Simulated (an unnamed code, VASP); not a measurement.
# Cross-check of ZnCl2 (1T-ZnCl2 bilayer, AA) between VASP and the unnamed code

Aim: how closely do two programs agree when they are given the same cell, functional and k mesh? Of the first pair: The structure shown is the start of the unnamed-code relaxation below; VASP solves that cell, so the two are compared at the walk's first step.

Calculated with the unnamed code; plane waves, with VASP 6.6.1 beside it; LDA.

### 1. Set-up

The cell holds 6 atoms: 4 Cl and 2 Zn. Cell: a = 3.064 Å, b = 3.064 Å, c = 47.624 Å, α = 90.0°, β = 90.0°, γ = 120.0°. Vacuum lies along c.

### 2. The unnamed code: relaxation, LDA

The unnamed code runs on its default PAW (the set named soft_2) files.

The two programs are compared at the cell with which this relaxation starts, whose forces are those of its first step.

File input.yaml:

```yaml
crystal:
  lattice:
    - [3.064394, 0.0, 0.0]
    - [-1.532197, 2.6538430512, 0.0]
    - [0.0, 0.0, 47.6236857556]
  atoms:
    - { symbol: Cl, position: [0.6666666667, 0.3333333333, 0.4126098114] }
    - { symbol: Zn, position: [0.0, 0.0, 0.4400314908] }
    - { symbol: Cl, position: [0.3333333333, 0.6666666667, 0.4674531701] }
    - { symbol: Cl, position: [0.6666666667, 0.3333333333, 0.5325468299] }
    - { symbol: Zn, position: [0.0, 0.0, 0.5599685092] }
    - { symbol: Cl, position: [0.3333333333, 0.6666666667, 0.5873901886] }
  periodic: [true, true, false]
kpoints:
  mp_grid: { grid: [12, 12, 1] }
hamiltonian:
  xc: lda
scf:
  occupations: { method: fermi_dirac, width: 0.05 }
  convergence: { dr2_threshold: 1.0e-09 }
relax:
  f_tol: 0.004
  max_steps: 90
  cell: {}
output:
  write_potential: true
  write_density: true
  volumetric_format: npy
```

Started as:

```console
$ dft run input.yaml --threads 4 --pin off --max-ram 12288MiB --backend cpu --events-out ev --progress --plain --runs-dir out
```

Numbers of over 12 decimals in the logs are rounded to 6 here.

The log of the run:

```text
Warning: relax.cell: scf.convergence.dr2_threshold = 1e-9 eV is looser than the 1.7870042271e-10 eV advised for a relaxation that steers and ends on the stress (1e-10 eV for each atom of the cell: 6, times the square of relax.cell.stress_2d_tol = 0.05 N/m over 18.3 Å (the atoms' height at the walk's start and 5 Å past either face), 2.729e-2 GPa, over a crystal's default 0.05). What an SCF threshold leaves in a stress goes as its square root, and in the free energy as the threshold itself, and one threshold admits the most on a small cell: [figures from the program's tests cut] Set scf.convergence.dr2_threshold to 1.7870042271e-10 eV or tighter. [rest of the remark cut]
Engine: dft, aarch64-unknown-linux-gnu
Pseudopotentials: kind: paw
Pseudopotential: Cl, paw, valence charge 7, recommended cutoff 420 eV (normal), Cl.paw
Pseudopotential: Zn, paw, valence charge 12, recommended cutoff 420 eV (normal), Zn.paw
Functional definition: SPW92
  exchange = slater_x
  correlation = pw_c
Crystal: 6 atoms, lattice volume = 387.296 Å³
Basis set: ecut = 420 eV, 7527 PW (Γ)
Bands: 32, of which v1, the nominal top of the filled ones, is band 26 counted from 1 (25 counted from 0)
Symmetry: 12 space group operations
Space group: P-3m1 (ITA 164), of the structure as read, at distance tolerance 7.3e-5 Å
k-points: 19 of 144
Non-local potential: Cl, projectors of the file, l = 0: 2, l = 1: 2, l = 2: 2
Non-local potential: Zn, projectors of the file, l = 0: 2, l = 1: 2, l = 2: 3, l = 3: 1
PAW form: soft (Blöchl's): semilocal exchange-correlation on the pseudo side does not see the compensation charge
PAW frozen core: Cl, regenerated for the run's functional, and the local potential with it (the file was generated under x = pbe(κ = 0.804, μ = 0.219515), c = pbe(β = 0.066725))
PAW frozen core: Zn, regenerated for the run's functional, and the local potential with it (the file was generated under x = pbe(κ = 0.804, μ = 0.219515), c = pbe(β = 0.066725))
PAW one-centre angular grid: Cl, 110 points (default); XC on 64 Gauss nodes
PAW one-centre angular grid: Zn, 590 points (default); XC on 64 Gauss nodes
Initial density: superposition of atomic densities (neutral atoms: chi_scale 0, normalization atom), corrected by the library's trained network
Initial wavefunctions: pseudopotential atomic-orbital guess
Functional: x = slater, c = lda
SCF iter   1: F=—  HF=-10672.408422 eV  |F-HF|=—  |Δ(HF+E_count)|=         —  Δρ=5.69e-3  dr2=6.85e-2  ethr=1.77e-3  ⟨swp⟩=20.2  Hψ=5841  notcnv=0
preconditioner: auto → Resta (q_TF=auto, 1.952 Å⁻¹)  ε∞=2.1  [insulator: Δε(μ)=4.305 eV  Ē_g=13.156 eV  σ=0.050 eV  W_gap=1.00  n_scr=28 (ndim 8)  ℏωp=13.6 eV  f_vac=0.750  D(μ)=0.00/eV (n_scr^D=0)  ε∞_Penn≈2.1  vacuum switching on, ρ_ref=1.3e-2 e/Å³]
SCF iter   2: F=—  HF=-10672.389096 eV  |F-HF|=—  |Δ(HF+E_count)|=   1.93e-2  Δρ=1.80e-3  dr2=8.83e-3  ethr=1.32e-4  ⟨swp⟩=3.2  Hψ=1778  notcnv=0  defer=32
SCF iter   3: F=—  HF=-10672.386052 eV  |F-HF|=—  |Δ(HF+E_count)|=   3.04e-3  Δρ=1.41e-3  dr2=3.83e-3  ethr=1.70e-5  ⟨swp⟩=2.7  Hψ=1268  notcnv=0  defer=32
SCF iter   4: F=—  HF=-10672.385000 eV  |F-HF|=—  |Δ(HF+E_count)|=   1.05e-3  Δρ=2.18e-4  dr2=8.29e-5  ethr=7.37e-6  ⟨swp⟩=2.9  Hψ=1329  notcnv=0  defer=32
SCF iter   5: F=—  HF=-10672.384987 eV  |F-HF|=—  |Δ(HF+E_count)|=   1.24e-5  Δρ=3.19e-5  dr2=7.47e-6  ethr=1.59e-7  ⟨swp⟩=3.4  Hψ=1534  notcnv=0  defer=32
SCF iter   6: F=—  HF=-10672.384978 eV  |F-HF|=—  |Δ(HF+E_count)|=   8.83e-6  Δρ=2.05e-5  dr2=1.96e-6  ethr=1.44e-8  ⟨swp⟩=3.2  Hψ=1294  notcnv=0  defer=32
SCF iter   7: F=—  HF=-10672.385053 eV  |F-HF|=—  |Δ(HF+E_count)|=   7.46e-5  Δρ=9.43e-6  dr2=3.38e-7  ethr=3.78e-9  ⟨swp⟩=3.0  Hψ=1102  notcnv=0  defer=33
SCF iter   8: F=—  HF=-10672.385053 eV  |F-HF|=—  |Δ(HF+E_count)|=   1.19e-8  Δρ=2.49e-6  dr2=1.42e-8  ethr=6.50e-10  ⟨swp⟩=3.3  Hψ=1316  notcnv=0  defer=33
SCF iter   9: F=-10672.385053 eV  HF=-10672.385053 eV  |F-HF|=5.26e-10  |Δ(HF+E_count)|=   1.76e-9  Δρ=5.99e-7  dr2=7.99e-10  ethr=1.92e-12  ⟨swp⟩=10.1  Hψ=6292  notcnv=0
SCF 1 converged in 9 iterations: F = -10672.385053 eV  dr2 = 7.99e-10
  greatest PAW one-centre occupation: 0.991 electrons in one spin orbital (limit 2), on the Zn atom at site 4 (counted from 0), in its partial waves of l = 2
[...]
SCF iter   6: F=—  HF=-10675.248595 eV  |F-HF|=—  |Δ(HF+E_count)|=  4.58e-10  Δρ=5.59e-7  dr2=2.42e-9  ethr=1.92e-11  ⟨swp⟩=3.1  Hψ=1391  notcnv=0
SCF iter   7: F=-10675.248595 eV  HF=-10675.248595 eV  |F-HF|=1.53e-10  |Δ(HF+E_count)|=  3.15e-10  Δρ=2.19e-7  dr2=2.25e-10  ethr=1.92e-12  ⟨swp⟩=9.9  Hψ=4812  notcnv=0
SCF 9 converged in 7 iterations: F = -10675.248595 eV  dr2 = 2.25e-10
relax step   9: F+E_penalty+E_count = -10675.24859530 eV  Δ(F+E_penalty+E_count) = -4.065e-4 eV  max|allowed force component| = 2.308e-3 eV/Å  Δτ_max = 0.0042 Å  P = +0.023 N/m  Ω = 497.640 Å³  energy of the carried Pulay correction = -1.711e-4 eV  fix = [c, alpha, beta]  reactions: c +0.000 N/m  (7 SCF iters, accepted)
iter 1 solved again at ethr=2.24e-6 eV; its pass at ethr=3.10e-3 eV (dr2=1.17e-3 eV) is discarded
SCF iter   1: F=—  HF=-10675.247239 eV  |F-HF|=—  |Δ(HF+E_count)|=         —  Δρ=5.83e-5  dr2=3.80e-7  ethr=2.24e-6  ⟨swp⟩=4.3  Hψ=7505  notcnv=0
eigensolver tolerance schedule: the retry pair's looser diagonalisation over-reported the residual by 3071.99 of it (diagonalisation noise at an unbounded share of the residual, at the tolerance the schedule requests for it); recorded, not acted on — ethr = c·dr2/N_el stays at c = 1.0e-1
preconditioner: auto → Resta (q_TF=auto, 1.872 Å⁻¹)  ε∞=2.0  [insulator: Δε(μ)=4.436 eV  Ē_g=12.046 eV  σ=0.050 eV  W_gap=1.00  n_scr=28 (ndim 8)  ℏωp=12.0 eV  f_vac=0.751  D(μ)=0.00/eV (n_scr^D=0)  ε∞_Penn≈2.0  vacuum switching on, ρ_ref=1.1e-2 e/Å³]
SCF iter   2: F=—  HF=-10675.248186 eV  |F-HF|=—  |Δ(HF+E_count)|=   9.46e-4  Δρ=2.95e-5  dr2=1.44e-7  ethr=7.30e-10  ⟨swp⟩=4.8  Hψ=2198  notcnv=0
SCF iter   3: F=—  HF=-10675.248657 eV  |F-HF|=—  |Δ(HF+E_count)|=   4.72e-4  Δρ=8.44e-6  dr2=2.98e-8  ethr=2.76e-10  ⟨swp⟩=2.6  Hψ=1166  notcnv=0
SCF iter   4: F=—  HF=-10675.248766 eV  |F-HF|=—  |Δ(HF+E_count)|=   1.09e-4  Δρ=6.90e-7  dr2=8.97e-10  ethr=1.92e-12  ⟨swp⟩=17.9  Hψ=6841  notcnv=0
SCF iter   5: F=-10675.248770 eV  HF=-10675.248769 eV  |F-HF|=9.67e-7  |Δ(HF+E_count)|=   2.79e-6  Δρ=2.63e-7  dr2=1.95e-10  ethr=1.72e-12  ⟨swp⟩=8.5  Hψ=4539  notcnv=0
SCF 10 converged in 5 iterations: F = -10675.248770 eV  dr2 = 1.95e-10
relax step  10: F+E_penalty+E_count = -10675.24876978 eV  Δ(F+E_penalty+E_count) = -1.745e-4 eV  max|allowed force component| = 2.251e-3 eV/Å  Δτ_max = 0.0000 Å  P = +0.022 N/m  Ω = 497.640 Å³  fix = [c, alpha, beta]  reactions: c +0.000 N/m  stress off target by 2.22e-2 N/m on what of the cell is left free  SCF on the basis re-selected at this cell (its energy is not comparable with the rows above)  (5 SCF iters)
basis re-selected at this cell: Δ(F+E_penalty+E_count) = -1.745e-4 eV, ΔP = -0.001 N/m vs the last step (what re-selecting the basis moved, of the pressure what is left beyond the Pulay correction that the steps carried, after the strain that the cell walked since its last selection, with what the two solves' SCF thresholds leave and, on support functions, any second-order correction that the steps lacked; it is no m [...]
WARN: The output density's exchange-correlation potential varies sharply where the density is thin. Do not read a vacuum level from v_tot or v_xc, or from such a field of the output density. On a cell that repeats whose density bears no net charge and no dipole along the vacuum's axis use v_es (v_loc + v_h of the components); under efield.dipole_correction with no amplitude use v_es + v_field, which holds any externa [...]
SCF converged after 5 iterations
Free energy (F): -10675.248770 eV
Harris-Foulkes:  -10675.248769 eV  (|F-HF|=9.67e-7)
Internal energy: -10675.248770 eV  (E = F + TS)
E sigma→0 (E₀):  -10675.248770 eV
Fermi energy:    -5.525549 eV
--- Per-component energies (eV) ---
  E_band       = -661.707510
  E_kinetic    = 909.019342
  E_local      = -201983.064915  (includes V_loc(G=0)·N_el)
  E_nonlocal   = 1364.389466
  E_hartree    = 100221.293691
  E_xc         = -692.831620
  E_vxc        = -590.720805  (∫ρ·V_xc dr)
  E_paw        = -6022.288755  (= ΣΔE_a)
  E_vpaw       = -803.922935  (= ΣTr[D̂ρ^β])
  E_aug_tail   = -0.000337  (compensation charges beyond the density's cutoff)
  E_ewald      = 95524.358107
  E_core_change = 3.876250  (= ΣΔE_core)
  E_smearing   = -0.000000  (= −TS)
  E_closure    = -0.000000  (closes the sum)
  Σ components = -10675.248770   (vs F -10675.248770, Δ=0.00e0)
--- Forces (eV/Å), atoms counted from 1 ---
  atom   1  Cl     0.00000000    -0.00000000    -0.00218480
  atom   2  Zn    -0.00000000     0.00000000    -0.00045461
  atom   3  Cl     0.00000000     0.00000000     0.00225053
  atom   4  Cl    -0.00000000    -0.00000000    -0.00225053
  atom   5  Zn     0.00000000    -0.00000000     0.00045461
  atom   6  Cl     0.00000000     0.00000000     0.00218480
  max |Σ_I F_I| component: 1.45e-19 eV/Å
--- 2D stress c σ (N/m, compression-positive) ---
        0.022241       0.000000      -0.000000
       -0.000000       0.022241       0.000000
       -0.000000       0.000000       0.000000
  P = ½ c Tr σ = 0.0222 N/m
--- Band table (eV; the first three rows and the last of 19) ---
  k-point 0: bands = [... 22 lower, -7.8637, -7.8637, -7.8112, -7.8112, -3.3723, -2.7925, -1.4942 (-1.4942°), -1.4687 (-1.4687°), ... 2 higher]
  k-point 1: bands = [... 22 lower, -8.0842, -8.0368, -7.8686, -7.8083, -3.0709, -2.5907, -1.1576 (-1.1576°), -1.1341 (-1.1341°), ... 2 higher]
  k-point 2: bands = [... 22 lower, -8.5905, -8.2253, -7.8976, -7.8195, -2.4967, -2.2768, -0.6484 (-0.6484°), -0.5722 (-0.5722°), ... 2 higher]
  k-point 18: bands = [... 22 lower, -8.5967, -8.5967, -8.2249, -8.2249, -2.5371, -2.1612, 0.5798, 0.5798, ... 2 higher]
  ° read free of the cell's end (the report's vacuum.weakly_bound_levels)
--- Relaxed structure (8 steps of the walk, 8 accepted, 2 SCFs on fresh bases) ---
  F+E_penalty+E_count = -10675.24876978 eV   max|allowed force component| = 2.251e-3 eV/Å   (the final SCF, on the basis selected at the relaxed cell)
  cell:  # Å, volume = 497.6404 Å³
    - [3.473610, 0.0, 0]
    - [-1.736805, 3.008234, 0]
    - [0, 0, 47.6236857556]
  atoms:
    - { symbol: Cl, position: [0.666667, 0.333333, 0.412183] }
    - { symbol: Zn, position: [0, 0, 0.440465] }
    - { symbol: Cl, position: [0.333333, 0.666667, 0.468766] }
    - { symbol: Cl, position: [0.666667, 0.333333, 0.531234] }
    - { symbol: Zn, position: [0, 0, 0.559535] }
    - { symbol: Cl, position: [0.333333, 0.666667, 0.587817] }
```

Wall time 92 s (4 threads of Arm Neoverse N1, shared host); peak memory 0.95 GiB.

In the SCF lines HF is the Harris–Foulkes energy and dr2 the Hartree energy of the density residual, in eV; the loop may stop once dr2 is under the threshold and the program's other checks hold. Hψ counts applications of the Hamiltonian.

### 3. VASP: single point, LDA, start cell, pair 1

The same cell, functional (in two slightly different forms), mesh and smearing now go to VASP, with its own data sets.

Lines of VASP's logs that name or quote its potential files are left out.

File INCAR:

```
SYSTEM = ZnCl2
PREC = Accurate
ENCUT = 400
EDIFF = 1E-06
NELM = 120
ISMEAR = -1
SIGMA = 0.05
LREAL = .FALSE.
ALGO = Normal
GGA = CA
NBANDS = 32
LORBIT = 11
LWAVE = .FALSE.
LCHARG = .FALSE.
ISIF = 2
LDIPOL = .TRUE.
IDIPOL = 3
DIPOL = 0.5 0.5 0.5
LVHAR = .TRUE.
LASPH = .TRUE.
GGA_COMPAT = .FALSE.
EFERMI = MIDGAP
NELMDL = -8
KPAR = 2
```

File POSCAR:

```
ZnCl2
1.0
    3.0643940000      0.0000000000      0.0000000000
   -1.5321970000      2.6538430000      0.0000000000
    0.0000000000      0.0000000000     47.6236860000
Cl Zn
4 2
Direct
    0.6666666039      0.3333332077      0.4126098093
    0.3333333961      0.6666667923      0.4674531703
    0.6666666039      0.3333332077      0.5325468297
    0.3333333961      0.6666667923      0.5873901907
    0.0000000000      0.0000000000      0.4400314793
    0.0000000000      0.0000000000      0.5599684997
```

File KPOINTS:

```
Automatic mesh
0
Gamma
12 12 1
0 0 0
```

The projector-augmented-wave data sets are Cl and Zn (LDA family, release 64).

Started as:

```console
$ mpirun -np 2 vasp_std
```

The log of the run:

```text
[banner, memory and clock lines left out]
running    2 mpi-ranks, on    1 nodes
 distrk:  each k-point on    1 cores,    2 groups
 distr:  one band on    1 cores,    1 groups

 POSCAR found type information on POSCAR ClZn
 POSCAR found :  2 types and       6 ions
 LDA part: xc-table for (Slater(with rela. corr.)+CA(PZ))
 , standard interpolation
 POSCAR, INCAR and KPOINTS ok, starting setup
 FFT: planning ... GRIDC
 FFT: planning ... GRID_SOFT
 FFT: planning ... GRID
 WAVECAR not read
 entering main loop
       N       E                     dE             d eps       ncg     rms          rms(c)
DAV:   1     0.420875987625E+03    0.42088E+03   -0.18789E+04  1336   0.110E+03
DAV:   2     0.447166726930E+02   -0.37616E+03   -0.36443E+03  1680   0.277E+02
DAV:   3    -0.153495610708E+02   -0.60066E+02   -0.59815E+02  1424   0.123E+02
DAV:   4    -0.172163953372E+02   -0.18668E+01   -0.18625E+01  1552   0.253E+01
DAV:   5    -0.172631303015E+02   -0.46735E-01   -0.46716E-01  1536   0.365E+00
DAV:   6    -0.172648390949E+02   -0.17088E-02   -0.17085E-02  1544   0.690E-01
DAV:   7    -0.172649207309E+02   -0.81636E-04   -0.81632E-04  1624   0.138E-01
DAV:   8    -0.172649240021E+02   -0.32712E-05   -0.32712E-05  1376   0.255E-02    0.247E+01
DAV:   9    -0.164649753655E+02    0.79995E+00   -0.14018E+00  1848   0.404E+01    0.169E+01
DAV:  10    -0.165449766829E+02   -0.80001E-01   -0.32919E+00  1512   0.109E+01    0.390E+00
DAV:  11    -0.164121740590E+02    0.13280E+00   -0.41115E-01  1640   0.940E+00    0.182E+00
DAV:  12    -0.164002683147E+02    0.11906E-01   -0.27767E-01  1672   0.590E+00    0.617E-01
DAV:  13    -0.163978663839E+02    0.24019E-02   -0.34027E-02  1608   0.484E+00    0.123E-01
DAV:  14    -0.163976568049E+02    0.20958E-03   -0.42172E-03  1744   0.188E+00    0.100E-01
[...]
DAV:  18    -0.163976309320E+02   -0.94791E-05   -0.14653E-05  1608   0.454E-02    0.181E-02
DAV:  19    -0.163976315362E+02   -0.60420E-06   -0.12333E-05  1576   0.985E-02    0.949E-03
DAV:  20    -0.163976328237E+02   -0.12875E-05   -0.13525E-06  1048   0.165E-02    0.728E-03
DAV:  21    -0.163976357054E+02   -0.28817E-05   -0.88651E-07   936   0.157E-02    0.626E-03
DAV:  22    -0.163976368613E+02   -0.11559E-05   -0.32898E-07  1008   0.517E-03    0.463E-03
DAV:  23    -0.163976382492E+02   -0.13879E-05   -0.23135E-07  1000   0.120E-02    0.304E-03
DAV:  24    -0.163976403914E+02   -0.21422E-05   -0.42359E-07   952   0.466E-03    0.144E-03
DAV:  25    -0.163976407416E+02   -0.35020E-06   -0.90163E-08  1008   0.346E-03
   1 F= -.16397641E+02 E0= -.16397641E+02  d E =-.594471E-20
```

(Part 1 of 2 ends here.)

[Lines on the potential files, build, host, timing and source positions are cut from VASP's logs without a mark.]

[Logs are printed without paths, hosts, clocks, repeated set-up lines and the standing remarks that a program may print on its own settings, such as how far it seeks lower states.]

[Hosts, paths, dates, database ids (printed as entryN), source tags and the programs' standing remarks are cut or masked in the printed files.]

[VASP runs that did not converge can be left out without a line of their own.]
